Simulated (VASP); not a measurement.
Calculation: PBE GGA with D3 dispersion (Becke-Johnson damping), VASP's PBE PAW potentials (set 64) (plane waves; VASP).

VASP input:

**KPOINTS**
```
Automatic mesh
0
Gamma
12 12 1
0 0 0
```

File POSCAR:
```
Bi2Te3 monolayer
1.0
  4.3834701816   0.0000000000   0.0000000000
 -2.1917350909   3.7961962648   0.0000000000
  0.0000000000   0.0000000000  23.4387660682
Bi Te
2 3
Cart
 -0.0000021918   2.5307987753   9.6938048705
  0.0000000000   0.0000000000  13.7449611977
  0.0000000000   0.0000000000   7.9720868702
  2.1917372825   1.2653974895  11.7193830341
 -0.0000021918   2.5307987753  15.4666791980
```

**INCAR**
```
SYSTEM = Bi2Te3 monolayer
PREC = Normal; ENCUT = 400; LREAL = .FALSE.
LASPH = .TRUE.
EDIFF = 1E-5; NELM = 100; NELMIN = 4
ALGO = Normal; LMAXMIX = 4
ISMEAR = 0; SIGMA = 0.05
GGA = PE; IVDW = 12
IBRION = 2; NSW = 50; ISIF = 4
EDIFFG = -0.03
LWAVE = .TRUE.; LCHARG = .FALSE.
```

POTCAR, in this order: Bi_d Te (PBE.64 set). Program: vasp_std.

What VASP printed:

File OSZICAR:
```
       N       E                     dE             d eps       ncg     rms          rms(c)
DAV:   1     0.350739905603E+03    0.35074E+03   -0.18540E+04  1352   0.115E+03
DAV:   2     0.138018612546E+02   -0.33694E+03   -0.33051E+03  1348   0.303E+02
DAV:   3    -0.172503642700E+02   -0.31052E+02   -0.30503E+02  1288   0.111E+02
DAV:   4    -0.186231952398E+02   -0.13728E+01   -0.13631E+01  1428   0.243E+01
DAV:   5    -0.186616692539E+02   -0.38474E-01   -0.38446E-01  1440   0.410E+00    0.648E+00
DAV:   6    -0.183293400269E+02    0.33233E+00   -0.79749E-01  1236   0.568E+00    0.505E+00
DAV:   7    -0.183362686590E+02   -0.69286E-02   -0.40934E-01  1476   0.281E+00    0.136E+00
DAV:   8    -0.183394052711E+02   -0.31366E-02   -0.47902E-02  1212   0.116E+00    0.725E-01
DAV:   9    -0.183371565722E+02    0.22487E-02   -0.10490E-02  1340   0.607E-01    0.457E-01
DAV:  10    -0.183377106885E+02   -0.55412E-03   -0.46391E-03  1240   0.422E-01    0.172E-01
DAV:  11    -0.183376091461E+02    0.10154E-03   -0.68139E-04  1388   0.167E-01    0.935E-02
DAV:  12    -0.183376195971E+02   -0.10451E-04   -0.12657E-04  1184   0.568E-02    0.751E-02
DAV:  13    -0.183376456611E+02   -0.26064E-04   -0.76796E-05  1188   0.359E-02    0.447E-02
DAV:  14    -0.183376515179E+02   -0.58568E-05   -0.11238E-05   820   0.192E-02
   1 F= -.20109038E+02 E0= -.20109038E+02  d E =-.201090E+02
       N       E                     dE             d eps       ncg     rms          rms(c)
DAV:   1    -0.183423502421E+02   -0.47046E-02   -0.23354E-01  1092   0.294E+00    0.397E-01
DAV:   2    -0.183391769012E+02    0.31733E-02   -0.11704E-02  1228   0.101E+00    0.223E-01
DAV:   3    -0.183379537204E+02    0.12232E-02   -0.17992E-03  1488   0.272E-01    0.128E-01
DAV:   4    -0.183374267422E+02    0.52698E-03   -0.65217E-04  1340   0.247E-01    0.296E-02
DAV:   5    -0.183374108736E+02    0.15869E-04   -0.27225E-04  1400   0.137E-01    0.204E-02
DAV:   6    -0.183374147450E+02   -0.38714E-05   -0.20085E-05   724   0.522E-02
   2 F= -.20110915E+02 E0= -.20110915E+02  d E =-.187689E-02
       N       E                     dE             d eps       ncg     rms          rms(c)
DAV:   1    -0.183518484164E+02   -0.14438E-01   -0.80844E-01  1068   0.548E+00    0.732E-01
DAV:   2    -0.183407018318E+02    0.11147E-01   -0.40741E-02  1232   0.186E+00    0.420E-01
DAV:   3    -0.183365768894E+02    0.41249E-02   -0.61441E-03  1436   0.462E-01    0.242E-01
DAV:   4    -0.183347274025E+02    0.18495E-02   -0.25009E-03  1644   0.386E-01    0.566E-02
DAV:   5    -0.183346363319E+02    0.91071E-04   -0.71195E-04  1428   0.219E-01    0.391E-02
DAV:   6    -0.183346407307E+02   -0.43988E-05   -0.72582E-05  1120   0.756E-02
   3 F= -.20112041E+02 E0= -.20112041E+02  d E =-.300290E-02
       N       E                     dE             d eps       ncg     rms          rms(c)
DAV:   1    -0.183345415491E+02    0.94783E-04   -0.78983E-04  1112   0.175E-01    0.206E-02
DAV:   2    -0.183345405074E+02    0.10416E-05   -0.46886E-05  1168   0.746E-02    0.143E-02
DAV:   3    -0.183345474283E+02   -0.69208E-05   -0.58266E-06   628   0.220E-02    0.896E-03
DAV:   4    -0.183345719916E+02   -0.24563E-04   -0.10185E-05   704   0.257E-02    0.361E-03
DAV:   5    -0.183345914448E+02   -0.19453E-04   -0.41758E-06   576   0.170E-02    0.230E-03
DAV:   6    -0.183346052922E+02   -0.13847E-04   -0.11107E-06   592   0.684E-03    0.147E-03
DAV:   7    -0.183346278959E+02   -0.22604E-04   -0.32573E-06   700   0.704E-03    0.728E-04
DAV:   8    -0.183346330736E+02   -0.51777E-05   -0.10465E-06   596   0.394E-03
   4 F= -.20112155E+02 E0= -.20112155E+02  d E =-.311680E-02
       N       E                     dE             d eps       ncg     rms          rms(c)
DAV:   1    -0.183345129141E+02    0.11498E-03   -0.21431E-02  1068   0.788E-01    0.449E-02
DAV:   2    -0.183345663774E+02   -0.53463E-04   -0.98899E-04  1388   0.266E-01    0.221E-02
DAV:   3    -0.183345582531E+02    0.81242E-05   -0.29605E-05   988   0.499E-02    0.104E-02
DAV:   4    -0.183345569330E+02    0.13202E-05   -0.13091E-05   608   0.285E-02
   5 F= -.20112327E+02 E0= -.20112327E+02  d E =-.171818E-03
```

OUTCAR:
```
------------------------ aborting loop because EDIFF is reached ----------------------------------------
 Edisp (eV)   -1.77777
  FORCE on cell =-STRESS in cart. coord.  units (eV):
  Direction    XX          YY          ZZ          XY          YZ          ZX
  --------------------------------------------------------------------------------------
  Total      -0.23759    -0.23759    -0.25407     0.00000     0.00000     0.00000
  in kB      -0.97596    -0.97596    -1.04368     0.00000     0.00000     0.00000
  external pressure =       -1.00 kB  Pullay stress =        0.00 kB
  volume of cell :      390.03
      direct lattice vectors                 reciprocal lattice vectors
     4.359844413  0.000000000 -0.000000000     0.229365983  0.132424521  0.000000000
    -2.179922207  3.775735759  0.000000000    -0.000000000  0.264849042  0.000000000
     0.000000000  0.000000000 23.693481185     0.000000000 -0.000000000  0.042205702
 POSITION                                       TOTAL-FORCE (eV/Angst)
 -----------------------------------------------------------------------------------
     -0.00000      2.51716      9.79675         0.000000     -0.000000      0.011050
     -2.17992      3.77574     13.89673        -0.000000      0.000000     -0.011050
     -0.00000      0.00000      8.05764         0.000000     -0.000000      0.016630
      2.17992      1.25858     11.84674        -0.000000      0.000000     -0.000000
     -0.00000      2.51716     15.63584         0.000000      0.000000     -0.016630
 -----------------------------------------------------------------------------------
    total drift:                                0.002321     -0.001340      0.000690
  FREE ENERGIE OF THE ION-ELECTRON SYSTEM (eV)
  ---------------------------------------------------
  free  energy   TOTEN  =       -20.1123268625 eV

  energy  without entropy=      -20.1123268625  energy(sigma->0) =      -20.11232686

 reached required accuracy - stopping structural energy minimisation
```
(Selected blocks of OUTCAR.)

### CONTCAR
```
Bi2Te3 monolayer
   1.00000000000000
     4.3598444129887248    0.0000000000018573   -0.0000000000000000
    -2.1799222065922153    3.7757357591085441    0.0000000000000000
     0.0000000000000000    0.0000000000000000   23.6934811854136491
  Bi              Te
     2     3
Direct
     0.3333330000000032    0.6666669999999968    0.4134789192703656
     0.0000000000000000    1.0000000000000000    0.5865210807296345
     0.0000000000000000    0.0000000000000000    0.3400782983133729
     0.6666669999999968    0.3333330000000032    0.5000000000000000
     0.3333330000000032    0.6666669999999968    0.6599217016866270
```

The cell is a sheet with vacuum, built from Bi2Te3 (tetradymite).
